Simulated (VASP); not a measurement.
# NaLuSe2 (R-3m) in VASP: single point with PBEsol

Aim: the single point of NaLuSe2 with PBEsol.

All numbers are computed with VASP 6.6.1; they aren't measurements. Logs are shortened: lines on timing, memory, paths and dates and some standing lists are left out, and cuts for length are marked.

## 1. Starting point

Symmetry: R-3m, No. 166, trigonal system. Conventional cell: a = 3.965 Å, b = 3.965 Å, c = 20.298 Å, α = 90.00°, β = 90.00°, γ = 120.00°. Na (site symmetry -3m) is surrounded by 6 Se at 2.92 Å. Lu (site symmetry -3m) is surrounded by 6 Se at 2.77 Å. Se (site symmetry 3m) is surrounded by 3 Lu at 2.77 Å and 3 Na at 2.92 Å.

The cell comes from a database or a generator and needn't be the stable form of this composition.

## 2. Single point, PBEsol

INCAR reads:

```
SYSTEM = NaLuSe2
PREC = Accurate ; ENCUT = 520
EDIFF = 1E-6 ; ISMEAR = 0
SIGMA = 0.05 ; LREAL = .FALSE.
LASPH = .TRUE. ; NELM = 100
ALGO = Fast ; ISIF = 2
LWAVE = .FALSE. ; LCHARG = .FALSE.
GGA = PS ; NBANDS = 30
```

KPOINTS reads:

```
Automatic mesh
0
G
  10 10 10
  0 0 0
```

POSCAR reads:

```
NaLuSe2
1.0
    1.9823761910      1.1445254275      6.7660108646
   -1.9823761910      1.1445254275      6.7660108646
    0.0000000000     -2.2890508551      6.7660108646
Na Lu Se
1 1 2
Direct
    0.5000000000      0.5000000000      0.5000000000
    0.0000000000      0.0000000000      0.0000000000
    0.2563190431      0.2563190431      0.2563190431
    0.7436809569      0.7436809569      0.7436809569
```

Potentials or basis: VASP PAW PBE potentials, release 64 (Na_pv, Lu, Se).

Launch:

```
$ cat potpaw_PBE.64/Na_pv/POTCAR potpaw_PBE.64/Lu/POTCAR potpaw_PBE.64/Se/POTCAR > POTCAR
$ mpirun -np 1 vasp_std > vasp.out
```

OUTCAR:

```text
SYSTEM = NaLuSe2
   PREC = Accurate
   ENCUT = 520
   EDIFF = 1E-6
   ISMEAR = 0
   LREAL = .FALSE.
   LASPH = .TRUE.
   NELM = 100
   ISIF = 2
   GGA = PS

 ion  position               nearest neighbor table
   1  0.500  0.500  0.500-
   2  0.000  0.000  0.000-   4 2.77   4 2.77   3 2.77   3 2.77   4 2.77   3 2.77
   3  0.256  0.256  0.256-   2 2.77   2 2.77   2 2.77
   4  0.744  0.744  0.744-   2 2.77   2 2.77   2 2.77

  LATTYP: Found a trigonal (rhomboedric) cell.
 ALAT       =     7.1427345489
 COS(alpha) =     0.8459459497

  Lattice vectors:

 A1 = (   1.9823761910,   1.1445254275,   6.7660108646)
 A2 = (  -1.9823761910,   1.1445254275,   6.7660108646)
 A3 = (   0.0000000000,  -2.2890508551,   6.7660108646)

Analysis of symmetry for initial positions (statically):
=====================================================================
 Subroutine PRICEL returns:
 Original cell was already a primitive cell.

 Routine SETGRP: Setting up the symmetry group for a
 trigonal (rhombohedral) supercell.

 Subroutine GETGRP returns: Found 12 space group operations
 (whereof 12 operations were pure point group operations)
 out of a pool of 12 trial point group operations.

The static configuration has the point symmetry D_3d.

Analysis of symmetry for dynamics (positions and initial velocities):
=====================================================================
 Subroutine PRICEL returns:
 Original cell was already a primitive cell.

 Routine SETGRP: Setting up the symmetry group for a
 trigonal (rhombohedral) supercell.

 Subroutine GETGRP returns: Found 12 space group operations
 (whereof 12 operations were pure point group operations)
 out of a pool of 12 trial point group operations.

The dynamic configuration has the point symmetry D_3d.

 Subroutine INISYM returns: Found 12 space group operations
 (whereof 12 operations are pure point group operations),
 and found     1 'primitive' translations

----------------------------------------------------------------------------------------

                                     Primitive cell

  volume of cell :      92.1076

  direct lattice vectors                    reciprocal lattice vectors
     1.982376191  1.144525428  6.766010865     0.252222561  0.145620764  0.049265858
    -1.982376191  1.144525428  6.766010865    -0.252222561  0.145620764  0.049265858
     0.000000000 -2.289050855  6.766010865     0.000000000 -0.291241527  0.049265858

  length of vectors
     7.142734549  7.142734549  7.142734549     0.295378997  0.295378997  0.295378997

  position of ions in fractional coordinates (direct lattice)
     0.500000000  0.500000000  0.500000000
     0.000000000  0.000000000  0.000000000
     0.256319043  0.256319043  0.256319043
     0.743680957  0.743680957  0.743680957

  ion indices of the primitive-cell ions
   primitive index   ion index
                 1           1
                 2           2
                 3           3
                 4           4

----------------------------------------------------------------------------------------

 KPOINTS: Automatic mesh

Automatic generation of k-mesh.
 Grid dimensions read from file:
 generate k-points for:   10   10   10

 Generating k-lattice:

  Cartesian coordinates                     Fractional coordinates (reciprocal lattice)
     0.025222256  0.014562076  0.004926586     0.100000000  0.000000000  0.000000000
    -0.025222256  0.014562076  0.004926586     0.000000000  0.100000000  0.000000000
     0.000000000 -0.029124153  0.004926586     0.000000000  0.000000000  0.100000000

  Length of vectors
     0.029537900  0.029537900  0.029537900

  Shift w.r.t. Gamma in fractional coordinates (k-lattice)
     0.000000000  0.000000000  0.000000000

 Subroutine IBZKPT returns following result:
 ===========================================

 Found    116 irreducible k-points:

 Following reciprocal coordinates:
            Coordinates               Weight
  0.000000  0.000000  0.000000      1.000000
  0.100000 -0.000000  0.000000      6.000000
  0.200000 -0.000000  0.000000      6.000000
  0.300000 -0.000000 -0.000000      6.000000
  0.400000  0.000000  0.000000      6.000000
  0.500000 -0.000000 -0.000000      3.000000
[... 16 lines left out ...]
  0.300000  0.300000 -0.000000      6.000000
  0.400000  0.300000  0.000000     12.000000
 [... further k-points ...]
   k-points           NKPTS =    116   k-points in BZ     NKDIM =    116   number of bands    NBANDS=     30
   number of dos      NEDOS =    301   number of ions     NIONS =      4
   total plane-waves  NPLWV = 157464
   dimension x,y,z NGX =    54 NGY =   54 NGZ =   54
   dimension x,y,z NGXF=   108 NGYF=  108 NGZF=  108
   ions per type =               1   1   2
   NGX,Y,Z   is equivalent  to a cutoff of  12.57, 12.57, 12.57 a.u.
   NGXF,Y,Z  is equivalent  to a cutoff of  25.14, 25.14, 25.14 a.u.
 SYSTEM =  NaLuSe2
   PREC   = accura    normal or accurate (medium, high low for compatibility)
   ISTART =      0    job   : 0-new  1-cont  2-samecut
   ICHARG =      2    charge: 1-file 2-atom 10-const
   ISPIN  =      1    spin polarized calculation?
   LNONCOLLINEAR =      F non collinear calculations
   LSORBIT =      F    spin-orbit coupling
   LASPH  =      T    aspherical Exc in radial PAW
   ENCUT  =  520.0 eV  38.22 Ry    6.18 a.u.  13.28 13.28 13.28*2*pi/ulx,y,z
   NELM   =    100;   NELMIN=  2; NELMDL= -5     # of ELM steps
   EDIFF  = 0.1E-05   stopping-criterion for ELM
   LREAL  =      F    real-space projection
   EDIFFG = 0.1E-04   stopping-criterion for IOM
   NSW    =      0    number of steps for IOM
   IBRION =     -1    ionic relax: 0-MD 1-quasi-New 2-CG
   NFREE  =      0    steps in history (QN), initial steepest desc. (CG)
   ISIF   =      2    stress and relaxation
   ISYM   =      2    0-nonsym 1-usesym 2-fastsym
   POTIM  = 0.5000    time-step for ionic-motion
   TEBEG  =    0.0;   TEEND  =   0.0 temperature during run
   PSTRESS=    0.0 pullay stress
   NELECT =      44.0000    total number of electrons
   NUPDOWN=      -1.0000    fix difference up-down
   EMIN   =  10.00;   EMAX   =-10.00  energy-range for DOS
   EFERMI =   0.00;   METHOD = LEGACY
   ISMEAR =     0;   SIGMA  =   0.05  broadening in eV -4-tet -1-fermi 0-gaus
   EFERMI_NEDOS =   21; number of points for ismear=-14 and -15
   IALGO  =     68    algorithm
   IMIX   =      4    mixing-type and parameters
     AMIX     =   0.40;   BMIX     =  1.00
     AMIX_MAG =   1.60;   BMIX_MAG =  1.00
  volume/ion in A,a.u.               =      23.03       155.39
  Fermi-wavevector in a.u.,A,eV,Ry     =   1.279756  2.418389 22.283294  1.637776
  Thomas-Fermi vector in A             =   2.412223
   LORBIT       =      0    0 simple, 1 ext, 2 COOP (PROOUT), +10 PAW based schemes
   GGA     = PS    functional components
   LHFCALC =     F    Hartree Fock is set to
   AEXX    =    0.0000 exact exchange contribution
   IVDW    =     0    specifies the selected vdW correction
   LEPSILON=     F    determine dielectric tensor
   LRPA    =     F    only Hartree local field effects (RPA)
 non-spin polarized calculation
 RMM-DIIS sequential band-by-band and
 Gauss-broadening in eV      SIGMA  =   0.05
  energy-cutoff  :      520.00
  volume of cell :       92.11
 maximum number of plane-waves:      2509
 NGX is ok and might be reduce to    54
   NGX = 27   NGY = 27   NGZ = 27

 number of electron      43.9999993 magnetization

 Free energy of the ion-electron system (eV)
  ---------------------------------------------------
  ext. energy  EPLUGINS =         0.00000000
  ---------------------------------------------------
  free energy    TOTEN  =       -20.64013116 eV

  energy without entropy =      -20.64013116  energy(sigma->0) =      -20.64013116

 E-fermi :   2.6122     XC(G=0):  -9.8080

 val. band max:        2.2792394740   @ k =   0.0000   0.0000   0.0000
 cond. band min:       3.8631284477   @ k =   0.5000   0.5000   0.0000
 fundamental gap:      1.5838889737
 Fermi energy:         2.6121602106

 k-point     1 :       0.0000    0.0000    0.0000
  band No.  band energies     occupation
      1     -53.2219      2.00000
      2     -23.9579      2.00000
      3     -23.8715      2.00000
      4     -23.8715      2.00000
      5     -20.5166      2.00000
      6     -20.5079      2.00000
[... 22 lines left out ...]
     29       7.9028      0.00000
     30      10.5160      0.00000

 k-point     2 :       0.1000   -0.0000    0.0000
  band No.  band energies     occupation
      1     -53.2217      2.00000
      2     -23.9550      2.00000
      3     -23.8841      2.00000
      4     -23.8742      2.00000
      5     -20.5161      2.00000
      6     -20.5098      2.00000
[... 22 lines left out ...]
     29       8.2849      0.00000
     30      10.1175      0.00000

 k-point     3 :       0.2000   -0.0000    0.0000
  band No.  band energies     occupation
      1     -53.2209      2.00000
      2     -23.9476      2.00000
      3     -23.9166      2.00000
      4     -23.8812      2.00000
      5     -20.5152      2.00000
      6     -20.5146      2.00000
[... 22 lines left out ...]
     29       8.4408      0.00000
     30      10.4729      0.00000

 k-point     4 :       0.3000   -0.0000   -0.0000
  band No.  band energies     occupation
      1     -53.2199      2.00000
      2     -23.9575      2.00000
      3     -23.9371      2.00000
      4     -23.8899      2.00000
      5     -20.5214      2.00000
      6     -20.5131      2.00000
[... 616 lines left out ...]
     29       9.3951      0.00000
     30       9.7355      0.00000

 k-point    23 :       0.3000    0.3000   -0.0000
  band No.  band energies     occupation
      1     -53.2199      2.00000
      2     -23.9575      2.00000
      3     -23.9372      2.00000
      4     -23.8899      2.00000
      5     -20.5213      2.00000
      6     -20.5131      2.00000
[... 22 lines left out ...]
     29       8.1816      0.00000
     30       9.4415      0.00000

 k-point    24 :       0.4000    0.3000    0.0000
  band No.  band energies     occupation
      1     -53.2194      2.00000
      2     -23.9736      2.00000
      3     -23.9325      2.00000
      4     -23.9002      2.00000
      5     -20.5239      2.00000
      6     -20.5127      2.00000
[... 22 lines left out ...]
     29       9.0361      0.00000
     30       9.9813      0.00000

 [... further k-points ...]

------------------------ aborting loop because EDIFF is reached ----------------------------------------

  FORCE on cell =-STRESS in cart. coord.  units (eV):
  Direction    XX          YY          ZZ          XY          YZ          ZX
  --------------------------------------------------------------------------------------
  -------------------------------------------------------------------------------------
  Total        1.2226185      1.2226185      1.2138793      0.0000000     -0.0000000      0.0000000
  in kB       21.2669927     21.2669927     21.1149785      0.0000000     -0.0000000      0.0000000
  external PRESSURE =      21.2163213 kB  Pullay stress =       0.0000000 kB

 VOLUME and BASIS-vectors are now :
 -----------------------------------------------------------------------------
  energy-cutoff  :      520.00
  volume of cell :       92.11
      direct lattice vectors                 reciprocal lattice vectors
     1.982376191  1.144525428  6.766010865     0.252222561  0.145620764  0.049265858
    -1.982376191  1.144525428  6.766010865    -0.252222561  0.145620764  0.049265858
     0.000000000 -2.289050855  6.766010865     0.000000000 -0.291241527  0.049265858

 POSITION                                       TOTAL-FORCE (eV/Angst)
 -----------------------------------------------------------------------------------
      0.00000     -0.00000     10.14902        -0.000000     -0.000000      0.000000
      0.00000      0.00000      0.00000         0.000000     -0.000000     -0.000000
      0.00000     -0.00000      5.20277         0.000000      0.000000     -0.027360
      0.00000     -0.00000     15.09526         0.000000     -0.000000      0.027360
 -----------------------------------------------------------------------------------
    total drift:                                0.000000      0.000000      0.000000

  FREE ENERGIE OF THE ION-ELECTRON SYSTEM (eV)
  ---------------------------------------------------
  free  energy   TOTEN  =       -20.6401311644 eV

  energy  without entropy=      -20.6401311644  energy(sigma->0) =      -20.64013116
```

Run time: 23 min. Hardware: 1 thread of AMD EPYC 9R14 (Zen 4), shared host; peak memory 0.62 GiB.

What came out:

```
Free energy            : -20.6401 eV
Pressure               : 2.1 GPa
Largest force          : 0.027 eV/Å
Band gap on the k mesh : 1.58 eV, indirect (least direct gap 2.73 eV)
```

Forces on the atoms (eV/Å):
```
Na   0.000  0.000  0.000
Lu   0.000  0.000  0.000
Se   0.000  0.000 -0.027
Se   0.000  0.000  0.027
```

Caveat: the PAW data sets were made with another functional, which shifts forces and pressure a little; spin-orbit coupling is left out, which moves the levels of the heavy elements. A k mesh can miss the band edges.
